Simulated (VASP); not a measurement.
OSZICAR of a VASP run on Cu$_{16}$H:

File OSZICAR:
```
...
DAV:  25    -0.588250902513E+02   -0.66458E-04   -0.12924E-05  1016   0.465E-02    0.261E-03
DAV:  26    -0.588251522136E+02   -0.61962E-04   -0.65470E-06   960   0.252E-02    0.243E-03
DAV:  27    -0.588251816445E+02   -0.29431E-04   -0.33019E-06   944   0.241E-02    0.294E-03
DAV:  28    -0.588251903029E+02   -0.86584E-05   -0.18548E-06   924   0.179E-02
   1 F= -.58825190E+02 E0= -.58819898E+02  d E =-.588252E+02
       N       E                     dE             d eps       ncg     rms          rms(c)
DAV:   1    -0.588620037746E+02   -0.36822E-01   -0.12948E+01  1494   0.112E+01    0.467E-01
DAV:   2    -0.588882939997E+02   -0.26290E-01   -0.28394E-01  2424   0.570E+00    0.541E-01
DAV:   3    -0.588856439539E+02    0.26500E-02   -0.25413E-02  1680   0.496E+00    0.273E-01
DAV:   4    -0.588853621502E+02    0.28180E-03   -0.84726E-03  1966   0.303E+00    0.238E-01
DAV:   5    -0.588847761667E+02    0.58598E-03   -0.38320E-03  1958   0.192E+00    0.149E-01
DAV:   6    -0.588848223655E+02   -0.46199E-04   -0.24094E-03  2376   0.120E+00    0.108E-01
DAV:   7    -0.588846702943E+02    0.15207E-03   -0.10796E-03  1688   0.109E+00    0.267E-02
DAV:   8    -0.588846780067E+02   -0.77124E-05   -0.25890E-04  1798   0.272E-01    0.161E-02
DAV:   9    -0.588846837215E+02   -0.57148E-05   -0.82184E-05  1520   0.109E-01
   2 F= -.58884684E+02 E0= -.58879350E+02  d E =-.594934E-01
       N       E                     dE             d eps       ncg     rms          rms(c)
DAV:   1    -0.588860489842E+02   -0.13710E-02   -0.62792E-01  1496   0.241E+00    0.955E-02
DAV:   2    -0.588870303112E+02   -0.98133E-03   -0.10633E-02  2206   0.102E+00    0.104E-01
DAV:   3    -0.588869670226E+02    0.63289E-04   -0.12692E-03  1622   0.850E-01    0.573E-02
DAV:   4    -0.588869695481E+02   -0.25255E-05   -0.21031E-04  1816   0.299E-01    0.344E-02
DAV:   5    -0.588870741129E+02   -0.10456E-03   -0.36170E-04  1744   0.786E-01    0.552E-02
DAV:   6    -0.588869760331E+02    0.98080E-04   -0.26633E-04  1758   0.690E-01    0.190E-02
DAV:   7    -0.588869688543E+02    0.71788E-05   -0.33906E-05  1348   0.182E-01
   3 F= -.58886969E+02 E0= -.58881613E+02  d E =-.617786E-01
       N       E                     dE             d eps       ncg     rms          rms(c)
DAV:   1    -0.588885235688E+02   -0.15475E-02   -0.61833E-01  1520   0.260E+00    0.618E-02
DAV:   2    -0.588895784836E+02   -0.10549E-02   -0.10622E-02  2248   0.890E-01    0.792E-02
DAV:   3    -0.588895704093E+02    0.80743E-05   -0.14765E-03  1716   0.108E+00    0.650E-02
DAV:   4    -0.588895258813E+02    0.44528E-04   -0.34860E-04  1718   0.559E-01    0.406E-02
DAV:   5    -0.588895335568E+02   -0.76755E-05   -0.16544E-04  2014   0.272E-01    0.334E-02
DAV:   6    -0.588895388968E+02   -0.53400E-05   -0.11511E-04  1926   0.275E-01    0.161E-02
DAV:   7    -0.588895404361E+02   -0.15393E-05   -0.57775E-05  1430   0.174E-01
   4 F= -.58889540E+02 E0= -.58884209E+02  d E =-.257158E-02
       N       E                     dE             d eps       ncg     rms          rms(c)
DAV:   1    -0.588842395602E+02    0.52993E-02   -0.55684E+00  1520   0.782E+00    0.196E-01
DAV:   2    -0.588940387078E+02   -0.97991E-02   -0.99144E-02  2272   0.282E+00    0.242E-01
DAV:   3    -0.588940107460E+02    0.27962E-04   -0.12553E-02  1726   0.333E+00    0.199E-01
DAV:   4    -0.588934528673E+02    0.55788E-03   -0.32812E-03  1750   0.192E+00    0.123E-01
DAV:   5    -0.588934197316E+02    0.33136E-04   -0.15566E-03  1984   0.826E-01    0.980E-02
DAV:   6    -0.588934194052E+02    0.32640E-06   -0.11912E-03  2294   0.752E-01    0.540E-02
DAV:   7    -0.588934160999E+02    0.33054E-05   -0.47168E-04  1654   0.550E-01    0.272E-02
DAV:   8    -0.588934072109E+02    0.88890E-05   -0.12175E-04  1652   0.249E-01    0.963E-03
DAV:   9    -0.588934096664E+02   -0.24555E-05   -0.47484E-05  1408   0.815E-02
   5 F= -.58893410E+02 E0= -.58888182E+02  d E =-.644081E-02
       N       E                     dE             d eps       ncg     rms          rms(c)
DAV:   1    -0.588939722825E+02   -0.56507E-03   -0.13378E+00  1520   0.381E+00    0.908E-02
DAV:   2    -0.588961496099E+02   -0.21773E-02   -0.22619E-02  2222   0.121E+00    0.111E-01
DAV:   3    -0.588961211890E+02    0.28421E-04   -0.19270E-03  1694   0.121E+00    0.850E-02
DAV:   4    -0.588960628802E+02    0.58309E-04   -0.68189E-04  1782   0.881E-01    0.649E-02
DAV:   5    -0.588960320098E+02    0.30870E-04   -0.29487E-04  2246   0.513E-01    0.480E-02
DAV:   6    -0.588960307712E+02    0.12386E-05   -0.29651E-04  2698   0.287E-01    0.220E-02
DAV:   7    -0.588960271302E+02    0.36410E-05   -0.77424E-05  1636   0.202E-01
   6 F= -.58896027E+02 E0= -.58890894E+02  d E =-.261746E-02
       N       E                     dE             d eps       ncg     rms          rms(c)
DAV:   1    -0.588950809049E+02    0.94987E-03   -0.19340E+00  1520   0.458E+00    0.109E-01
DAV:   2    -0.588983143549E+02   -0.32335E-02   -0.33337E-02  2220   0.149E+00    0.134E-01
DAV:   3    -0.588982749218E+02    0.39433E-04   -0.28888E-03  1752   0.157E+00    0.104E-01
DAV:   4    -0.588981605520E+02    0.11437E-03   -0.10523E-03  1790   0.110E+00    0.774E-02
DAV:   5    -0.588981181583E+02    0.42394E-04   -0.43251E-04  2230   0.576E-01    0.573E-02
DAV:   6    -0.588981097451E+02    0.84132E-05   -0.43446E-04  2542   0.326E-01    0.268E-02
DAV:   7    -0.588981073218E+02    0.24233E-05   -0.11281E-04  1636   0.256E-01    0.148E-02
DAV:   8    -0.588981065374E+02    0.78436E-06   -0.33983E-05  1254   0.987E-02
   7 F= -.58898107E+02 E0= -.58893115E+02  d E =-.469687E-02
       N       E                     dE             d eps       ncg     rms          rms(c)
DAV:   1    -0.588865582438E+02    0.11549E-01   -0.77455E+00  1536   0.920E+00    0.231E-01
DAV:   2    -0.588996879385E+02   -0.13130E-01   -0.13672E-01  2212   0.318E+00    0.290E-01
DAV:   3    -0.588992616532E+02    0.42629E-03   -0.10802E-02  1688   0.293E+00    0.197E-01
DAV:   4    -0.588990557697E+02    0.20588E-03   -0.39314E-03  1814   0.211E+00    0.166E-01
DAV:   5    -0.588987450638E+02    0.31071E-03   -0.19207E-03  2230   0.133E+00    0.117E-01
DAV:   6    -0.588986394212E+02    0.10564E-03   -0.18070E-03  2542   0.719E-01    0.604E-02
DAV:   7    -0.588986081405E+02    0.31281E-04   -0.54329E-04  1774   0.610E-01    0.348E-02
DAV:   8    -0.588986040426E+02    0.40979E-05   -0.19369E-04  1656   0.235E-01    0.129E-02
DAV:   9    -0.588986013675E+02    0.26751E-05   -0.55657E-05  1496   0.123E-01
   8 F= -.58898601E+02 E0= -.58893919E+02  d E =-.519170E-02
       N       E                     dE             d eps       ncg     rms          rms(c)
DAV:   1    -0.588969798818E+02    0.16242E-02   -0.13046E+00  1512   0.376E+00    0.909E-02
DAV:   2    -0.588991807836E+02   -0.22009E-02   -0.23276E-02  2214   0.115E+00    0.117E-01
DAV:   3    -0.588991399437E+02    0.40840E-04   -0.17874E-03  1670   0.117E+00    0.866E-02
DAV:   4    -0.588990669492E+02    0.72995E-04   -0.62687E-04  1790   0.877E-01    0.673E-02
DAV:   5    -0.588990258512E+02    0.41098E-04   -0.29295E-04  2504   0.499E-01    0.511E-02
DAV:   6    -0.588989978208E+02    0.28030E-04   -0.24021E-04  2662   0.325E-01    0.200E-02
DAV:   7    -0.588990010123E+02   -0.31916E-05   -0.88077E-05  1596   0.241E-01
   9 F= -.58899001E+02 E0= -.58894191E+02  d E =-.559135E-02
       N       E                     dE             d eps       ncg     rms          rms(c)
DAV:   1    -0.588973221983E+02    0.16756E-02   -0.18004E+00  1490   0.445E+00    0.132E-01
DAV:   2    -0.589004415100E+02   -0.31193E-02   -0.33070E-02  2190   0.179E+00    0.162E-01
DAV:   3    -0.589003062665E+02    0.13524E-03   -0.35541E-03  1654   0.163E+00    0.968E-02
DAV:   4    -0.589003463353E+02   -0.40069E-04   -0.13150E-03  1894   0.118E+00    0.953E-02
DAV:   5    -0.589002073730E+02    0.13896E-03   -0.67171E-04  2120   0.884E-01    0.532E-02
DAV:   6    -0.589001980470E+02    0.93260E-05   -0.50005E-04  2302   0.303E-01    0.299E-02
DAV:   7    -0.589001940516E+02    0.39955E-05   -0.13397E-04  1720   0.272E-01    0.182E-02
DAV:   8    -0.589001927957E+02    0.12559E-05   -0.43419E-05  1360   0.949E-02
  10 F= -.58900193E+02 E0= -.58895595E+02  d E =-.119178E-02
       N       E                     dE             d eps       ncg     rms          rms(c)
DAV:   1    -0.589001619733E+02    0.32078E-04   -0.38362E-02  1492   0.651E-01    0.179E-02
DAV:   2    -0.589002262942E+02   -0.64321E-04   -0.70505E-04  2152   0.179E-01    0.180E-02
DAV:   3    -0.589002249223E+02    0.13719E-05   -0.49956E-05  1504   0.159E-01    0.141E-02
DAV:   4    -0.589002231661E+02    0.17562E-05   -0.98096E-06   830   0.100E-01
  11 F= -.58900223E+02 E0= -.58895581E+02  d E =-.122215E-02
       N       E                     dE             d eps       ncg     rms          rms(c)
DAV:   1    -0.588992575738E+02    0.96735E-03   -0.94963E-01  1546   0.321E+00    0.760E-02
DAV:   2    -0.589008587508E+02   -0.16012E-02   -0.16979E-02  2206   0.984E-01    0.905E-02
DAV:   3    -0.589008328588E+02    0.25892E-04   -0.12218E-03  1610   0.804E-01    0.647E-02
DAV:   4    -0.589008153441E+02    0.17515E-04   -0.23754E-04  1664   0.424E-01    0.462E-02
DAV:   5    -0.589008379236E+02   -0.22580E-04   -0.18632E-04  1910   0.512E-01    0.478E-02
DAV:   6    -0.589008009587E+02    0.36965E-04   -0.17290E-04  1460   0.510E-01    0.201E-02
DAV:   7    -0.589007915000E+02    0.94588E-05   -0.10908E-04  1896   0.203E-01    0.117E-02
DAV:   8    -0.589007955234E+02   -0.40234E-05   -0.64410E-05  1344   0.770E-02
  12 F= -.58900796E+02 E0= -.58896240E+02  d E =-.572357E-03
```

Q: Which electronic solver shows in the log?

A: It is blocked Davidson (ALGO = Normal, or the opening steps of other solvers). The INCAR had ALGO = Normal.

Q: Can the final energy be trusted as converged?

A: The run converged. It stopped with EDIFF = 1E-5, NELM = 100, NSW = 50 and EDIFFG = -0.03 after 12 ionic steps (PBE GGA, plane waves, VASP's PBE PAW potentials (set 64)).

The cell is a thin slab with vacuum, built from Cu (fcc): (111) face, H adsorbed directly on top of a Cu atom. Symmetry holds H on this site, so the relaxation can't reach the more stable hollow sites: the energy is converged for the on-top site, not for the ground state.
